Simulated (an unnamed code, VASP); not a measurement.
MoWSe3S (an interface model) in VASP and in the unnamed code

```
CELL_PARAMETERS angstrom
3.21767 0.00000 0.00000
-1.60884 2.78658 0.00000
0.00000 0.00000 24.76000
ATOMIC_POSITIONS crystal
Se 0.66667 0.33333 0.30876
Se 0.66667 0.33333 0.44532
Se 0.33333 0.66667 0.69114
W 0.33333 0.66667 0.37701
S 0.33333 0.66667 0.56167
Mo 0.66667 0.33333 0.62296
```

Alike in both runs: functional PBEsol; dispersion D4; k mesh 12 × 12 × 1; occupations gaussian, width 0.04 eV; no spin polarisation.

The unnamed code relaxed the structure, and its values are those at the end. VASP's run is a single point on that final structure, the one shown.

```csv
,VASP,unnamed code
version,VASP 6.6.1,unnamed code
potentials or method,"VASP PAW PBE potentials, release 64 (Se, W_sv, S, Mo_sv)","scalar-relativistic, plane waves, PAW"
plane-wave cutoff (eV),520,420
valence electrons in the cell,52,82
```

VASP gave:

- gap on the k mesh at the Fermi level (eV): 0.77
- least direct gap on the mesh (eV): 0.86
- rms of the force components (eV/Å): 0.025

Q: What did the unnamed code give for the same quantities?

A: gap on the k mesh at the Fermi level (eV): 0.75; least direct gap on the mesh (eV): 0.84; rms of the force components (eV/Å): 0.001.

The two sets of potentials don't hold the same shells in valence. The unnamed code warned: «pseudo_functional_mismatch».

Caveats: the PAW data sets were made with another functional, which shifts forces and pressure a little (VASP); spin-orbit coupling is left out, which moves the levels of the heavy elements.

How long it took:

- unnamed code: 44 s of wall time on 2 threads of an Intel Xeon Platinum 8375C (Ice Lake), started by `dft run input.yaml --threads 2 --pin off --max-ram 5120MiB --backend cpu --events-out ev --progress --plain --runs-dir out`.

Each run was timed once on a shared host, so it is rough. The unnamed code's time covers its whole relaxation, of 5 steps. The unnamed code was a development build. These times show the scale of the cost.
